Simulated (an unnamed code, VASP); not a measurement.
# TaSi2P4 (TaSi2P4 bilayer, AB) in two plane-wave programs

Aim: how closely do two programs agree when they are given the same cell, functional and k mesh? The cell is taken from a series of runs on this material, whose earlier steps may have relaxed, scaled, displaced or heated it; both programs get it as it stands.

Calculated with the unnamed code; plane waves, with VASP 6.6.1 beside it; PBE with D3(BJ).

## Step 1: Set-up

The cell holds 14 atoms: 8 P, 4 Si and 2 Ta. Its edges and angles: a = 3.489 Å, b = 3.489 Å, c = 39.762 Å, α = 90.0°, β = 90.0°, γ = 120.0°. Vacuum lies along c.

## Step 2: unnamed code: single point, PBE with D3(BJ)

The unnamed code runs on its default PAW (the set named soft_2) files.

A single point takes one fixed geometry, so differences don't come from the geometry; what else differs is listed under the comparison.

Contents of input.yaml:

```yaml
crystal:
  lattice:
    - [3.4886956765, 0.0, 0.0]
    - [-1.7443478382, 3.0212990819, 0.0]
    - [0.0, 0.0, 39.7622604741]
  atoms:
    - { symbol: P, position: [0.0, 0.0, 0.2263452805] }
    - { symbol: Si, position: [0.3333333333, 0.6666666667, 0.2517906421] }
    - { symbol: P, position: [0.3333333333, 0.6666666667, 0.3080787867] }
    - { symbol: Ta, position: [0.0, 0.0, 0.3453219334] }
    - { symbol: P, position: [0.3333333333, 0.6666666667, 0.3824163456] }
    - { symbol: Si, position: [0.3333333333, 0.6666666667, 0.4386600665] }
    - { symbol: P, position: [0.0, 0.0, 0.4641012849] }
    - { symbol: P, position: [0.3333333333, 0.6666666667, 0.5359181971] }
    - { symbol: Si, position: [0.6666666667, 0.3333333333, 0.5612855775] }
    - { symbol: P, position: [0.6666666667, 0.3333333333, 0.6175939465] }
    - { symbol: Ta, position: [0.3333333333, 0.6666666667, 0.6546924626] }
    - { symbol: P, position: [0.6666666667, 0.3333333333, 0.6919189467] }
    - { symbol: Si, position: [0.6666666667, 0.3333333333, 0.7482061425] }
    - { symbol: P, position: [0.3333333333, 0.6666666667, 0.7736547195] }
kpoints:
  mp_grid: { grid: [18, 18, 1] }
  band_path:
    path: [[0, 0, 0], [0.5, 0, 0], [0.33333333, 0.33333333, 0], [0, 0, 0]]
    npoints: 16
hamiltonian:
  xc: pbe
  dispersion: d3bj
scf:
  occupations: { method: fermi_dirac, width: 0.02585 }
  convergence: { dr2_threshold: 1.0e-10 }
efield:
  axis: 3
  dipole_correction: true
  ramp_position: 0.97
  ramp_width: 0.06
  amplitude: 0
output:
  dos: { projected: true, e_range: [-6, 5] }
  bader: true
  write_potential: true
  write_density: true
  volumetric_format: npy
  elf: true
```

Run with:

```sh
$ dft run input.yaml --threads 4 --pin off --max-ram 12288MiB --backend cpu --events-out ev --progress --plain --runs-dir out
```

Numbers of over 12 decimals in the logs are rounded to 6 here.

The program printed:

```text
Engine: dft, aarch64-unknown-linux-gnu
Pseudopotentials: kind: paw
Pseudopotential: P, paw, valence charge 5, recommended cutoff 420 eV (normal), P.paw
Pseudopotential: Si, paw, valence charge 4, recommended cutoff 420 eV (normal), Si.paw
Pseudopotential: Ta, paw, valence charge 13, recommended cutoff 420 eV (normal), Ta.paw
Functional definition: PBE
  parameter kappa = 0.804
  parameter beta = 0.066725
  exchange = pbe_x(kappa = kappa, mu = beta*pi^2/3)
  correlation = pbe_c(beta = beta)
Crystal: 14 atoms, lattice volume = 419.110 Å³
Basis set: ecut = 420 eV, 8167 PW (Γ)
Bands: 55, of which v1, the nominal top of the filled ones, is band 41 counted from 1 (40 counted from 0)
Symmetry: 6 space group operations
Space group: P3m1 (ITA 156), of the structure as read, at distance tolerance 7.5e-5 Å
k-points: 37 of 324 (time reversal used)
Non-local potential: P, projectors of the file, l = 0: 2, l = 1: 2, l = 2: 2
Non-local potential: Si, projectors of the file, l = 0: 2, l = 1: 2, l = 2: 2
Non-local potential: Ta, projectors of the file, l = 0: 3, l = 1: 2, l = 2: 2, l = 3: 1
PAW form: soft (Blöchl's): semilocal exchange-correlation on the pseudo side does not see the compensation charge
PAW one-centre angular grid: P, 110 points (default); XC on 64 Gauss nodes
PAW one-centre angular grid: Si, 110 points (default); XC on 64 Gauss nodes
PAW one-centre angular grid: Ta, 590 points (default); XC on 64 Gauss nodes
Initial density: superposition of atomic densities (neutral atoms: chi_scale 0, normalization atom), corrected by the library's trained network
Initial wavefunctions: pseudopotential atomic-orbital guess
Functional: x = pbe(κ = 0.804, μ = 0.219515), c = pbe(β = 0.066725)
SCF iter   1: F=—  HF=-28462.824579 eV  |F-HF|=—  |Δ(HF+E_count)|=         —  Δρ=3.92e-3  dr2=4.41e-1  ethr=1.77e-3  p=0.003 e·Å  D=1.38e-3 V/Å  ΔV_dip=-0.05 eV  dr2_dipole=1.42e-1  V_vac-E_F(+/−)=5.09/5.15 eV  ⟨swp⟩=9.5  Hψ=12171  notcnv=0  defer=144
efield: sawtooth ramp at fractional position 0.9700 (set: `efield.ramp_position`, or a place that a band, a saddle search or an elastic batch's reference lends), width 0.0600; the density the first Hamiltonian is built on has a dipole p = 0.003 e·Å; the dipole correction subtracts the counter field D = 1.38e-3 V/Å, which shifts the + side's vacuum level by -0.05 eV against the − side's; the planar-averaged density in the ramp window peaks in size at 1.1e-5 e/Å³
preconditioner: auto → LDOS  [metal: Δε(μ)=0.007 eV  Ē_g=8.077 eV  σ=0.026 eV  W_gap=0.07  n_scr=26 (ndim 8)  ℏωp=14.7 eV  f_vac=0.365  D(μ)=5.16/eV (n_scr^D=18)  β→1.0]
SCF iter   2: F=—  HF=-28462.824057 eV  |F-HF|=—  |Δ(HF+E_count)|=   5.22e-4  Δρ=1.86e-3  dr2=8.52e-2  ethr=5.38e-4  p=-0.004 e·Å  D=-1.87e-3 V/Å  ΔV_dip=0.07 eV  dr2_dipole=1.31e-2  V_vac-E_F(+/−)=5.62/5.55 eV  ⟨swp⟩=3.5  Hψ=3325  notcnv=0  defer=282
SCF iter   3: F=—  HF=-28462.813652 eV  |F-HF|=—  |Δ(HF+E_count)|=   1.04e-2  Δρ=6.64e-4  dr2=9.98e-3  ethr=1.04e-4  p=0.001 e·Å  D=4.13e-4 V/Å  ΔV_dip=-0.02 eV  dr2_dipole=5.06e-4  V_vac-E_F(+/−)=5.34/5.35 eV  ⟨swp⟩=3.0  Hψ=3083  notcnv=0  defer=289
SCF iter   4: F=—  HF=-28462.812261 eV  |F-HF|=—  |Δ(HF+E_count)|=   1.39e-3  Δρ=2.31e-4  dr2=4.76e-4  ethr=1.22e-5  p=-0.001 e·Å  D=-2.49e-4 V/Å  ΔV_dip=0.01 eV  dr2_dipole=1.38e-5  V_vac-E_F(+/−)=5.43/5.42 eV  ⟨swp⟩=2.0  Hψ=2863  notcnv=0  defer=289
SCF iter   5: F=—  HF=-28462.812246 eV  |F-HF|=—  |Δ(HF+E_count)|=   1.43e-5  Δρ=9.90e-5  dr2=1.16e-4  ethr=5.81e-7  p=-0.000 e·Å  D=-1.26e-4 V/Å  ΔV_dip=0.00 eV  dr2_dipole=2.42e-7  V_vac-E_F(+/−)=5.42/5.42 eV  ⟨swp⟩=2.3  Hψ=2923  notcnv=0  defer=289
SCF iter   6: F=—  HF=-28462.812254 eV  |F-HF|=—  |Δ(HF+E_count)|=   7.46e-6  Δρ=2.93e-5  dr2=9.59e-6  ethr=1.42e-7  p=-0.000 e·Å  D=-1.54e-4 V/Å  ΔV_dip=0.01 eV  dr2_dipole=8.99e-10  V_vac-E_F(+/−)=5.43/5.42 eV  ⟨swp⟩=2.1  Hψ=2171  notcnv=0  defer=289
SCF iter   7: F=—  HF=-28462.812251 eV  |F-HF|=—  |Δ(HF+E_count)|=   2.90e-6  Δρ=9.22e-6  dr2=7.23e-7  ethr=1.17e-8  p=-0.000 e·Å  D=-1.37e-4 V/Å  ΔV_dip=0.01 eV  dr2_dipole=2.54e-8  V_vac-E_F(+/−)=5.43/5.42 eV  ⟨swp⟩=2.0  Hψ=2697  notcnv=0  defer=289
SCF iter   8: F=—  HF=-28462.812313 eV  |F-HF|=—  |Δ(HF+E_count)|=   6.18e-5  Δρ=2.71e-6  dr2=8.25e-8  ethr=8.82e-10  p=-0.000 e·Å  D=-1.44e-4 V/Å  ΔV_dip=0.01 eV  dr2_dipole=3.27e-9  V_vac-E_F(+/−)=5.43/5.42 eV  ⟨swp⟩=2.0  Hψ=3056  notcnv=0  defer=289
SCF iter   9: F=—  HF=-28462.812313 eV  |F-HF|=—  |Δ(HF+E_count)|=   4.62e-8  Δρ=8.16e-7  dr2=8.56e-9  ethr=1.01e-10  p=-0.000 e·Å  D=-1.40e-4 V/Å  ΔV_dip=0.01 eV  dr2_dipole=9.82e-10  V_vac-E_F(+/−)=5.43/5.42 eV  ⟨swp⟩=2.0  Hψ=2736  notcnv=0  defer=289
SCF iter  10: F=—  HF=-28462.812313 eV  |F-HF|=—  |Δ(HF+E_count)|=   1.09e-9  Δρ=2.62e-7  dr2=1.07e-9  ethr=1.04e-11  p=-0.000 e·Å  D=-1.42e-4 V/Å  ΔV_dip=0.01 eV  dr2_dipole=4.14e-12  V_vac-E_F(+/−)=5.43/5.42 eV  ⟨swp⟩=2.1  Hψ=2846  notcnv=0  defer=289
SCF iter  11: F=—  HF=-28462.812313 eV  |F-HF|=—  |Δ(HF+E_count)|=  1.96e-10  Δρ=1.05e-7  dr2=1.40e-10  ethr=1.30e-12  p=-0.000 e·Å  D=-1.41e-4 V/Å  ΔV_dip=0.01 eV  dr2_dipole=2.06e-11  V_vac-E_F(+/−)=5.43/5.42 eV  ⟨swp⟩=2.1  Hψ=2785  notcnv=0  defer=289
SCF iter  12: F=-28462.812313 eV  HF=-28462.812313 eV  |F-HF|=4.00e-11  |Δ(HF+E_count)|=  1.09e-11  Δρ=4.11e-8  dr2=1.02e-11  ethr=1.00e-12  p=-0.000 e·Å  D=-1.42e-4 V/Å  ΔV_dip=0.01 eV  dr2_dipole=1.90e-13  V_vac-E_F(+/−)=5.43/5.42 eV  ⟨swp⟩=15.7  Hψ=8980  notcnv=0
SCF 1 converged in 12 iterations: F = -28462.812313 eV  dr2 = 1.02e-11
  greatest PAW one-centre occupation: 0.999 electrons in one spin orbital (limit 2), on the Ta atom at site 10 (counted from 0), in its partial waves of l = 0
NSCF: frozen V_eff on 49 k-points
efield: sawtooth ramp at fractional position 0.9700 (kept from the solve that this one continues, or follows in the run), width 0.0600; the density the first Hamiltonian is built on has a dipole p = -0.000 e·Å; the dipole correction subtracts the counter field D = -1.42e-4 V/Å, which shifts the + side's vacuum level by +0.01 eV against the − side's; the planar-averaged density in the ramp window peaks in size at 2.6e-6 e/Å³
WARN: The output density's exchange-correlation potential varies sharply where the density is thin. Do not read a vacuum level from v_tot or v_xc, or from such a field of the output density. On a cell that repeats whose density bears no net charge and no dipole along the vacuum's axis use v_es (v_loc + v_h of the components); under efield.dipole_correction with no amplitude use v_es + v_field, which holds any externa [...]
SCF converged after 12 iterations
Free energy (F): -28462.812313 eV
Harris-Foulkes:  -28462.812313 eV  (|F-HF|=4.00e-11)
Internal energy: -28462.800830 eV  (E = F + TS)
E sigma→0 (E₀):  -28462.806572 eV
Entropy (-TS):   -0.011482 eV (-0.820 meV/atom)
Fermi energy:    3.226075 eV
Dipole field:    D = -0.000141 V/Å  (p = -0.000327 e·Å, saw-weighted, corrected)
Work function:   Φ+ = 5.4280 eV   Φ− = 5.4224 eV
Levels:          The Fermi level and band energies are counted from a zero that moves with the ramp; work functions are not
--- Per-component energies (eV) ---
  E_band       = -755.399122
  E_kinetic    = 1467.299237
  E_local      = -66752.299421  (includes V_loc(G=0)·N_el)
  E_nonlocal   = 404.161539
  E_hartree    = 32755.181860
  E_xc         = -1154.555478
  E_vxc        = -1087.565641  (∫ρ·V_xc dr)
  E_paw        = -23399.984070  (= ΣΔE_a)
  E_vpaw       = -297.358699  (= ΣTr[D̂ρ^β])
  E_aug_tail   = 0.000362  (compensation charges beyond the density's cutoff)
  E_efield     = 0.000000  (sawtooth field / dipole correction)
  E_vefield    = 0.000001  (∫n·V_field dr)
  E_ewald      = 28222.651785
  E_disp       = -5.256645  (pairwise vdW)
  E_smearing   = -0.011482  (= −TS)
  E_closure    = -0.000000  (closes the sum)
  Σ components = -28462.812313   (vs F -28462.812313, Δ=0.00e0)
--- Band table (eV; the first three rows and the last of 37) ---
  k-point 0: bands = [... 37 lower, 2.8311, 2.8430, 2.8430, 3.4721, 3.9146, 6.1094, 6.1094, 6.1668, ... 10 higher]
  k-point 1: bands = [... 37 lower, 2.7764, 2.7805, 2.8224, 3.5052, 3.8850, 6.0427, 6.0782, 6.1595, ... 10 higher]
  k-point 2: bands = [... 37 lower, 2.5975, 2.6118, 2.7466, 3.5117, 3.7613, 5.7907, 5.8871, 5.8948, ... 10 higher]
  k-point 36: bands = [... 37 lower, 1.6068, 2.4162, 2.4325, 4.0503, 4.0919, 4.9392, 5.1869, 5.2163, ... 10 higher]
--- Bader charges: 14 sites ---
  site symbol  charge [e]  shift [e]
     0      P     -1.3869     0.0221
     1     Si      1.8867     0.0289
     2      P     -1.2400     0.0105
     3     Ta      1.4813     0.0074
     4      P     -1.2381     0.0112
     5     Si      1.8784     0.0291
     6      P     -1.3815     0.0216
     7      P     -1.3830     0.0214
     8     Si      1.8767     0.0290
     9      P     -1.2351     0.0113
    10     Ta      1.4820     0.0074
    11      P     -1.2403     0.0105
    12     Si      1.8866     0.0290
    13      P     -1.3868     0.0221
  estimated error of the sums over rays = 4.1e-4 e
```

It took 98 s on 4 threads of Arm Neoverse V1, shared host; peak memory 1.4 GiB.

Reading the cycles: dr2 is the Hartree energy of the density residual (eV), the measure of convergence; HF is the Harris–Foulkes estimate of the energy, which meets the free energy F at convergence.

(Part 1 of 2 ends here.)

[Lines on the potential files, build, host, timing and source positions are cut from VASP's logs without a mark.]

[Logs are printed without paths, hosts, clocks, repeated set-up lines and the standing remarks that a program may print on its own settings, such as how far it seeks lower states.]

[Hosts, paths, dates, database ids (printed as entryN), source tags and the programs' standing remarks are cut or masked in the printed files.]

[VASP runs that did not converge can be left out without a line of their own.]
